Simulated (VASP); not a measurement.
Consider the following.

```
SnSe2
1.0
    1.93632    -3.35380     0.00000
    1.93632     3.35380     0.00000
    0.00000     0.00000     6.89552
Sn Se
1 2
Direct
  0.00000   0.00000   0.00000
  0.33333   0.66667   0.23132
  0.66667   0.33333   0.76868
```

Calculation: PBE GGA, VASP's PBE PAW potentials (set 64) (plane waves; VASP). Settings: 480 eV cut-off, 10×10×6 Γ-centred mesh, Gaussian smearing of 0.050 eV, potentials Sn_d Se.

Without a dispersion term in the relaxation, distances and binding between the weakly bound layers, chains or molecules are unreliable, and so is what depends on them.

Each row applies one change to this cell, which was relaxed at other settings and keeps the small stress of the first row; at a fixed cut-off the stress holds a Pulay part, so it need not integrate to ΔE exactly. Stress is in GPa, positive when the cell is compressed.

| change | ΔE (meV/atom) | σxx | σyy | σzz | largest shear component, with its sign (GPa) | largest force (eV/Å) |
|---|---|---|---|---|---|---|
| none | 0.0 | 0.04 | 0.04 | 0.06 | 0.00 | 0.004 |
| isotropic strain of +0.5 % with the ions relaxed | 0.4 | -0.50 | -0.50 | 0.00 | 0.00 | 0.000 |
| isotropic strain of -0.5 % with the ions relaxed | 0.7 | 0.59 | 0.59 | 0.08 | 0.00 | 0.000 |
| isotropic strain of +1.0 % with the ions relaxed | 1.8 | -1.00 | -1.00 | -0.03 | 0.00 | 0.000 |
| isotropic strain of -1.0 % with the ions relaxed | 2.4 | 1.19 | 1.19 | 0.14 | 0.00 | 0.000 |
| isotropic strain of +1.5 % with the ions relaxed | 4.1 | -1.46 | -1.46 | -0.06 | 0.00 | 0.000 |
| isotropic strain of -1.5 % with the ions relaxed | 5.4 | 1.82 | 1.82 | 0.21 | 0.00 | 0.000 |
| isotropic strain of +2.0 % with the ions relaxed | ? | ? | ? | ? | ? | ? |
| isotropic strain of -2.0 % with the ions relaxed | 9.5 | 2.49 | 2.49 | 0.29 | 0.00 | 0.000 |
| isotropic strain of +2.5 % with the ions relaxed | ? | ? | ? | ? | ? | ? |
| isotropic strain of -2.5 % with the ions relaxed | 14.9 | 3.22 | 3.22 | 0.41 | 0.00 | 0.005 |
| isotropic strain of +3.0 % with the ions relaxed | 16.4 | -2.68 | -2.68 | -0.11 | 0.00 | 0.001 |
| isotropic strain of -3.0 % with the ions relaxed | 21.7 | 3.97 | 3.97 | 0.49 | 0.00 | 0.001 |

### Question
Fill in the missing entries.

### Answer

- isotropic strain of +2.0 % with the ions relaxed, ΔE (meV/atom): 7.4
- isotropic strain of +2.0 % with the ions relaxed, σxx: -1.89
- isotropic strain of +2.0 % with the ions relaxed, σyy: -1.89
- isotropic strain of +2.0 % with the ions relaxed, σzz: -0.08
- isotropic strain of +2.0 % with the ions relaxed, largest shear component, with its sign (GPa): 0.00
- isotropic strain of +2.0 % with the ions relaxed, largest force (eV/Å): 0.001
- isotropic strain of +2.5 % with the ions relaxed, ΔE (meV/atom): 11.5
- isotropic strain of +2.5 % with the ions relaxed, σxx: -2.30
- isotropic strain of +2.5 % with the ions relaxed, σyy: -2.30
- isotropic strain of +2.5 % with the ions relaxed, σzz: -0.10
- isotropic strain of +2.5 % with the ions relaxed, largest shear component, with its sign (GPa): 0.00
- isotropic strain of +2.5 % with the ions relaxed, largest force (eV/Å): 0.001

Failed runs are left out, and for metals the shear rows, which the mesh's noise covers.

The compound is SnSe2 in the 1T layered structure.
